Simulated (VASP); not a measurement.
# ZrCo2P17 in VASP: notebook, part 2 of 2

VASP 6.6.1. The steps go on from the part before.

## (3) Single point, PBE

INCAR reads:

```
PREC = Accurate
ENCUT = 520
EDIFF = 1E-6
ISMEAR = -1
SIGMA = 0.0913
LREAL = Auto
LASPH = T
NELM = 80
ALGO = Normal
ISIF = 2
LWAVE = F
LCHARG = F
GGA = PE
ISYM = 0
NBANDS = 74
```

KPOINTS reads:

```
Automatic mesh
0
Gamma
  1 1 1
  0.25 0.25 0.25
```

POSCAR reads:

```
ZrCo2P17
1.0
    6.2302900000     -0.0420620000     -0.1372180000
   -0.0420620000      6.5845580000     -0.0758190000
   -0.1372180000     -0.0758190000      6.5099230000
P Co Zr
17 2 1
Direct
    0.0911411973      0.8956651883      0.0101926938
    0.4157718942      0.0683129863      0.1607594760
    0.5869411675      0.5957043939      0.7399624549
    0.2048886266      0.8605995242      0.5727384491
    0.7055385145      0.8624954343      0.5511395642
    0.8536081796      0.1162604963      0.3025430810
    0.6539524084      0.3818693293      0.3850512506
    0.4462743266      0.8145832621      0.3163394957
    0.6485308704      0.8760748611     -0.0243048606
    0.5993940062      0.1956787721      0.8907201845
    0.1614439371      0.3470672870      0.2373682928
    0.4258283833      0.5679899068      0.0986862281
    0.4464999841      0.1987878297      0.5867304005
    0.9590967706      0.0276736187      0.7423735314
    0.9348234891      0.4691552693      0.5964802491
    0.9685881137      0.6904580172      0.3565479285
    0.1731731482      0.3188593281      0.8568924807
    0.2672618487      0.6447440119      0.8228118800
    1.1313384704      0.2087959656      0.5178357261
    0.8723684770      0.5309991188      0.0274724417
```

Potentials or basis: VASP PAW PBE potentials, release 64 (P, Co, Zr_sv).

Command:

```console
cat potpaw_PBE.64/P/POTCAR potpaw_PBE.64/Co/POTCAR potpaw_PBE.64/Zr_sv/POTCAR > POTCAR
mpirun -np 1 vasp_std > vasp.out
```

OUTCAR:

```text
PREC = Accurate
   ENCUT = 520
   EDIFF = 1E-6
   ISMEAR = -1
   LREAL = Auto
   LASPH = T
   NELM = 80
   ISIF = 2
   GGA = PE
   ISYM = 0

 ion  position               nearest neighbor table
   1  0.091  0.896  0.010-  14 2.11  18 2.34   2 2.46  20 2.75   9 2.76  16 2.79   6 2.85
   2  0.416  0.068  0.161-   8 1.98   9 2.30  10 2.31   1 2.46  11 2.50   6 2.85   7 2.86  13 2.88

   3  0.587  0.596  0.740-  18 2.11   5 2.30   9 2.39  15 2.54  20 2.57  12 2.59   7 2.73  10 2.83
[... 273 lines left out ...]
  Total       35.6252582     25.7806843     45.6238693      0.1546303     -8.0764498      6.7973865
  in kB      213.8641363    154.7655806    273.8874016      0.9282707    -48.4842230     40.8058007
  external PRESSURE =     214.1723728 kB  Pullay stress =       0.0000000 kB

 VOLUME and BASIS-vectors are now :
 -----------------------------------------------------------------------------
  energy-cutoff  :      520.00
  volume of cell :      266.89
      direct lattice vectors                 reciprocal lattice vectors
     6.230290000 -0.042062000 -0.137218000     0.160588186  0.001064953  0.003397326
    -0.042062000  6.584558000 -0.075819000     0.001064953  0.151897914  0.001791554
    -0.137218000 -0.075819000  6.509923000     0.003397326  0.001791554  0.153704123

 POSITION                                       TOTAL-FORCE (eV/Angst)
 -----------------------------------------------------------------------------------
      0.52876      5.89295     -0.01406         1.160788     -0.461764      0.093528
      2.56545      0.42013      0.98430        -1.410019      1.899780     -1.825816
      3.53022      3.84166      4.69139        -0.462661      0.583515     -1.042448
      1.16173      5.61462      3.63512         0.765913     -1.044580     -1.236220
      4.28380      5.60769      3.42567        -0.086391     -0.491113     -0.817521
      5.27182      0.70668      1.84359        -0.276277      0.200653     -0.662635
[... 12 lines left out ...]
      0.73844      1.33004      3.33722        -1.743938     -1.583612      0.602801
      5.40900      3.45762      0.01888        -1.477784      0.248745     -1.109050
 -----------------------------------------------------------------------------------
    total drift:                               -0.003239     -0.003441      0.002141

  FREE ENERGIE OF THE ION-ELECTRON SYSTEM (eV)
  ---------------------------------------------------
  free  energy   TOTEN  =      -109.5384803991 eV

  energy  without entropy=     -109.3443958573  energy(sigma->0) =     -109.44143813
```

OSZICAR:

```text
N       E                     dE             d eps       ncg     rms          rms(c)
DAV:   1     0.873948214285E+03    0.87395E+03   -0.48701E+04   148   0.148E+03
DAV:   2     0.325427470584E+01   -0.87069E+03   -0.82209E+03   156   0.358E+02
DAV:   3    -0.106595922656E+03   -0.10985E+03   -0.10462E+03   200   0.126E+02
[... 14 lines left out ...]
DAV:  18    -0.109538553630E+03    0.90439E-04   -0.21866E-04   232   0.980E-02    0.122E-01
DAV:  19    -0.109538540879E+03    0.12751E-04   -0.12990E-05   208   0.216E-02    0.111E-01
DAV:  20    -0.109538508884E+03    0.31995E-04   -0.15933E-05   184   0.503E-02    0.771E-02
DAV:  21    -0.109538480670E+03    0.28214E-04   -0.50158E-05   216   0.769E-02    0.184E-02
DAV:  22    -0.109538480399E+03    0.27106E-06   -0.95715E-06   176   0.141E-02
   1 F= -.10953848E+03 E0= -.10944144E+03  d E =-.194085E+00
```

Run time: 37 s. Hardware: 1 thread of Intel Xeon 6975P-C (Granite Rapids), shared host; peak memory 0.32 GiB.

Results:

```yaml
Free_energy: -109.5385 eV
Pressure: 21.4 GPa
Largest_force: 3.061 eV/Å
Band_gap_on_the_k_mesh: zero (an odd number of electrons rules out a gap without spin polarisation)
```

Forces in eV/Å, atoms in the order of the input:
```
P    1.161 -0.462  0.094
P   -1.410  1.900 -1.826
P   -0.463  0.584 -1.042
P    0.766 -1.045 -1.236
P   -0.086 -0.491 -0.818
P   -0.276  0.201 -0.663
P   -0.238 -0.209 -0.428
P   -0.354 -1.957  2.326
P    0.663 -1.274  1.067
P    0.429  0.796 -0.507
P    1.289 -0.013 -1.198
P    1.063 -1.336  1.160
P    2.842 -0.047  0.105
P   -1.065  1.162  0.437
P    0.640  0.504  1.145
P   -0.183  0.934  2.086
P    0.358  0.479  0.171
Co  -1.915  1.611 -0.368
Co  -1.744 -1.584  0.603
Zr  -1.478  0.249 -1.109
```

Levels at points of the mesh, in eV from the Fermi level:
| k point | band 56 | band 57 | band 58 | band 59 | band 60 | band 61 |
| --- | --- | --- | --- | --- | --- | --- |
| (0.25, 0.25, 0.25) | -0.39 | -0.29 | -0.01 | 0.33 | 0.73 | 0.87 |

Caveat: the k points lie up to 1.01 Å⁻¹ apart, too coarse for converged energies and pressures of a metal; the atoms stand as in a frame of molecular dynamics; the run has no spin polarisation. Spin polarisation is off, so any magnetic state and its effect on volume and gap are missing.

## (4) Single point, PBE

INCAR reads:

```
  PREC = Accurate
  ENCUT = 520
  EDIFF = 1E-6
  ISMEAR = -1
  SIGMA = 0.0508
  LREAL = Auto
  LASPH = T
  NELM = 100
  ALGO = Normal
  ISIF = 2
  LWAVE = F
  LCHARG = F
  GGA = PE
  NBANDS = 74
  ISYM = 0
```

KPOINTS is that of step 3.

POSCAR reads:

```
ZrCo2P17
1.0
    6.2302900000     -0.0420620000     -0.1372180000
   -0.0420620000      6.5845580000     -0.0758190000
   -0.1372180000     -0.0758190000      6.5099230000
P Co Zr
17 2 1
Direct
    0.1192060175      0.8470236393      0.0297450057
    0.3887804893      0.0499454051      0.0592006222
    0.5965097139      0.6617422763      0.7478997075
    0.2286963429      0.8474890466      0.5504340108
    0.7345660394      0.8713035485      0.5389867202
    0.8653401907      0.1273276719      0.2812289956
    0.6676806709      0.3529457543      0.4409159372
    0.4573811746      0.7981420726      0.3086614487
    0.6856944056      0.8504460246      1.0425420673
    0.6777869487      0.2386869033      0.8719672371
    0.1988682442      0.3255041697      0.2325312762
    0.4949455797      0.5188879761      0.1992452153
    0.4724924344      0.1731676575      0.6162902181
    0.9520849799      0.0378841635      0.7933219081
    0.9687567779      0.4478232706      0.6242426186
    0.9584351503      0.6830435294      0.3892037174
    0.1933292520      0.3046618834      0.8617500411
    0.2539614570      0.6332936169      0.7859167876
    0.1356228210      0.1719020488      0.5226716712
    0.8923200821      0.5262002541      0.0361166106
```

Potentials or basis: VASP PAW PBE potentials, release 64 (P, Co, Zr_sv).

Command:

```console
cat potpaw_PBE.64/P/POTCAR potpaw_PBE.64/Co/POTCAR potpaw_PBE.64/Zr_sv/POTCAR > POTCAR
mpirun -np 1 vasp_std > vasp.out
```

OUTCAR:

```text
PREC = Accurate
   ENCUT = 520
   EDIFF = 1E-6
   ISMEAR = -1
   LREAL = Auto
   LASPH = T
   NELM = 100
   ISIF = 2
   GGA = PE
   ISYM = 0

 ion  position               nearest neighbor table
   1  0.119  0.847  0.030-   2 2.13  14 2.24  18 2.29  20 2.53   9 2.71   8 2.75  16 2.82   6 2.96

   2  0.389  0.050  0.059-   1 2.13   9 2.29   8 2.38  17 2.44  11 2.46  10 2.54
   3  0.597  0.662  0.748-   5 2.16  18 2.17   9 2.31  20 2.75  15 2.86   7 2.87   4 2.88
   4  0.229  0.847  0.550-  18 2.11   8 2.19  16 2.20  19 2.23  13 2.63  14 2.69   3 2.88
   5  0.735  0.871  0.539-  16 2.13   3 2.16   8 2.28  14 2.34   6 2.56  13 2.64
   6  0.865  0.127  0.281-   7 2.21  19 2.27  11 2.48   5 2.56   9 2.58   1 2.96  20 3.11
   7  0.668  0.353  0.441-  13 2.08  12 2.19   6 2.21  15 2.25  16 2.85   3 2.87  10 2.92  20 3.26

   8  0.457  0.798  0.309-  12 1.98   4 2.19   5 2.28   9 2.32   2 2.38   1 2.75
   9  0.686  0.850  0.043-   2 2.29   3 2.31   8 2.32  20 2.51   6 2.58  14 2.68   1 2.71  12 2.71
                            10 2.81
  10  0.678  0.239  0.872-  13 2.09  14 2.24  20 2.50   2 2.54   9 2.81  15 2.84   7 2.92
  11  0.199  0.326  0.233-  19 2.21  12 2.25  17 2.41   2 2.46   6 2.48  20 2.64
  12  0.495  0.519  0.199-   8 1.98   7 2.19  11 2.25   9 2.71  20 2.74
  13  0.472  0.173  0.616-   7 2.08  10 2.09  19 2.16  17 2.56   4 2.63   5 2.64
  14  0.952  0.038  0.793-   1 2.24  10 2.24  17 2.32  19 2.33   5 2.34   9 2.68   4 2.69  15 2.94

  15  0.969  0.448  0.624-  16 2.20  19 2.21   7 2.25  17 2.27  18 2.34  20 2.78  10 2.84   3 2.86
                            14 2.94
  16  0.958  0.683  0.389-   5 2.13  15 2.20   4 2.20  20 2.51   1 2.82   7 2.85
  17  0.193  0.305  0.862-  18 2.26  15 2.27  14 2.32  19 2.37  11 2.41   2 2.44  13 2.56  20 2.67

  18  0.254  0.633  0.786-   4 2.11   3 2.17  17 2.26   1 2.29  15 2.34  20 2.93
  19  0.136  0.172  0.523-  13 2.16  15 2.21  11 2.21   4 2.23   6 2.27  14 2.33  17 2.37
  20  0.892  0.526  0.036-  10 2.50   9 2.51  16 2.51   1 2.53  11 2.64  17 2.67  12 2.74   3 2.75
                            15 2.78  18 2.93   6 3.11   7 3.26

IMPORTANT INFORMATION: All symmetrisations will be switched off!
NOSYMM: (Re-)initialisation of all symmetry stuff for point group C_1.

----------------------------------------------------------------------------------------

[... 135 lines left out ...]
 non-spin polarized calculation
  energy-cutoff  :      520.00
  volume of cell :      266.89
 maximum number of plane-waves:      7180
 NGX is ok and might be reduce to    48
   NGX = 23   NGY = 25   NGZ = 25

 number of electron     114.9999997 magnetization

 Free energy of the ion-electron system (eV)
  ---------------------------------------------------
  ext. energy  EPLUGINS =         0.00000000
  ---------------------------------------------------
  free energy    TOTEN  =      -111.39621638 eV

  energy without entropy =     -111.32413331  energy(sigma->0) =     -111.36017484

 E-fermi :  10.9685     XC(G=0): -11.7925

 val. band max:       10.5671249214   @ k =   0.2500   0.2500   0.2500
 cond. band min:      10.9687442718   @ k =   0.2500   0.2500   0.2500
 fundamental gap:      0.4016193504
 Fermi energy:        10.9684595140

 k-point     1 :       0.2500    0.2500    0.2500
  band No.  band energies     occupation
      1     -37.5927      2.00000
      2     -15.9962      2.00000
      3     -15.8336      2.00000
      4     -15.7789      2.00000
      5      -5.7866      2.00000
      6      -4.7480      2.00000
[... 61 lines left out ...]
     68      13.3496      0.00000
     69      13.5745      0.00000
 [bands above 69 left out]

------------------------ aborting loop because EDIFF is reached ----------------------------------------

  FORCE on cell =-STRESS in cart. coord.  units (eV):
  Direction    XX          YY          ZZ          XY          YZ          ZX
  --------------------------------------------------------------------------------------
  -------------------------------------------------------------------------------------
  Total       31.1865090     35.0188342     38.4374328      3.1022157     -7.7378919      3.4407717
  in kB      187.2176128    210.2236758    230.7460711     18.6230981    -46.4518053     20.6555042
  external PRESSURE =     209.3957866 kB  Pullay stress =       0.0000000 kB

 VOLUME and BASIS-vectors are now :
 -----------------------------------------------------------------------------
  energy-cutoff  :      520.00
  volume of cell :      266.89
      direct lattice vectors                 reciprocal lattice vectors
     6.230290000 -0.042062000 -0.137218000     0.160588186  0.001064953  0.003397326
    -0.042062000  6.584558000 -0.075819000     0.001064953  0.151897914  0.001791554
    -0.137218000 -0.075819000  6.509923000     0.003397326  0.001791554  0.153704123

 POSITION                                       TOTAL-FORCE (eV/Angst)
 -----------------------------------------------------------------------------------
      0.70298      5.57001      0.11306         0.157332      0.087599     -1.228126
      2.41199      0.30803      0.32826         1.093922      1.404272      0.407623
      3.58597      4.27548      4.73674        -0.223289     -0.727392      1.829552
      1.31367      5.52899      3.48765        -0.464185     -0.563578     -0.621175
      4.46595      5.66539      3.34190        -0.896733      1.225859      0.270490
      5.34737      0.78068      1.70238        -0.131749     -0.462529     -0.242858
[... 12 lines left out ...]
      0.76602      1.08657      3.37091         0.200569     -0.138243      0.529015
      5.53232      3.42453      0.07278        -0.467422     -0.628933      0.216118
 -----------------------------------------------------------------------------------
    total drift:                               -0.004002      0.003193     -0.001058

  FREE ENERGIE OF THE ION-ELECTRON SYSTEM (eV)
  ---------------------------------------------------
  free  energy   TOTEN  =      -111.3962163807 eV

  energy  without entropy=     -111.3241333087  energy(sigma->0) =     -111.36017484
```

stdout:

```text
POSCAR found type information on POSCAR P CoZr
 POSCAR found :  3 types and      20 ions
 scaLAPACK will be used
 LDA part: xc-table for (Slater+PW92), standard interpolation
 POSCAR, INCAR and KPOINTS ok, starting setup
 FFT: planning ... GRIDC
 FFT: planning ... GRID_SOFT
 FFT: planning ... GRID
 WAVECAR not read
 entering main loop
```

Wall time 38 s (1 thread of Intel Xeon 6975P-C (Granite Rapids), shared host); peak memory 0.33 GiB.

Results:

```
Free energy            : -111.3962 eV
Pressure               : 20.9 GPa
Largest force          : 3.384 eV/Å
Band gap on the k mesh : zero (an odd number of electrons rules out a gap without spin polarisation)
```

Forces on the atoms (eV/Å):
```
P    0.157  0.088 -1.228
P    1.094  1.404  0.408
P   -0.223 -0.727  1.830
P   -0.464 -0.564 -0.621
P   -0.897  1.226  0.270
P   -0.132 -0.463 -0.243
P    0.241  0.381 -0.848
P   -0.850  2.568  1.135
P    0.400  0.154 -1.311
P   -0.588 -0.518 -0.223
P   -0.464 -0.150 -0.284
P    0.402 -3.032 -1.447
P    0.286 -0.513 -0.357
P   -0.413 -0.183 -0.257
P   -0.528  1.525  0.145
P    1.229 -0.630  0.141
P    0.927  0.202  1.476
Co   0.091  0.000  0.669
Co   0.201 -0.138  0.529
Zr  -0.467 -0.629  0.216
```

Stress tensor (GPa, compression positive):
```
18.72  1.86  2.07
 1.86 21.02 -4.65
 2.07 -4.65 23.07
```

Levels at points of the mesh, in eV from the Fermi level:
```
           k point  band 53  band 54  band 55  band 56  band 57  band 58  band 59  band 60  band 61  band 62
(0.25, 0.25, 0.25)    -1.33    -1.19    -0.87    -0.68    -0.40     0.00     0.32     0.69     0.91     1.13
```

Caveat: the k points lie up to 1.01 Å⁻¹ apart, too coarse for converged energies and pressures of a metal; the atoms stand as in a frame of molecular dynamics; the run has no spin polarisation.

## (5) Overview

| cell | smearing | gap on the mesh (eV) | pressure (GPa) | largest force (eV/Å) |
| --- | --- | --- | --- | --- |
| as given, atomic positions A | fermi-dirac 0.0913 eV | none | 19.4 | 3.08 |
| as given, atomic positions B | fermi-dirac 0.0913 eV | none | 21.4 | 3.06 |
| as given, atomic positions C | fermi-dirac 0.0508 eV | none | 20.9 | 3.38 |

Alike in all rows: task single point; level PBE; potentials or basis VASP PAW PBE potentials, release 64 (P, Co, Zr_sv); no spin polarisation; k mesh 1 × 1 × 1, shifted; cutoff (eV) 520.

Caveats: all runs use coarse meshes; the atoms stand as in a frame of molecular dynamics; the run has no spin polarisation.

Absolute energies hang on the potentials; compare differences alone.
